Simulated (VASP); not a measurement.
The cell holds one Cs (bcc) (110) slab, with vacuum along c, ions free to move until forces fall under 0.03 eV/Å, no reconstruction beyond this cell, dipole correction on.

Input:

```
Cs
1.0
    5.19987     0.00000     0.00000
   -1.73329     4.90249     0.00000
    0.00000     0.00000    27.50170
Cs
3
Direct
  0.50000   0.50000   0.34562
  0.00000   0.00000   0.50000
  0.50000   0.50000   0.65438
```

Method: PBEsol GGA, VASP's PBE PAW potentials (set 64) (plane waves; VASP 6.6.1). Run with 400 eV cut-off, 6×6×1 Γ-centred mesh, first-order Methfessel-Paxton smearing of 0.10 eV, potentials Cs_sv.

Unless said otherwise, spin-orbit coupling is left out, though it shifts the bands of the heavy elements here.

```yaml
surface_energy: 0.07 J/m²
work_function: 2.08 eV
band gap (on the k-mesh): none (metal, semimetal or under 0.01 eV)
```

The cell is a thin slab with vacuum, built from Cs (bcc): (110) face.
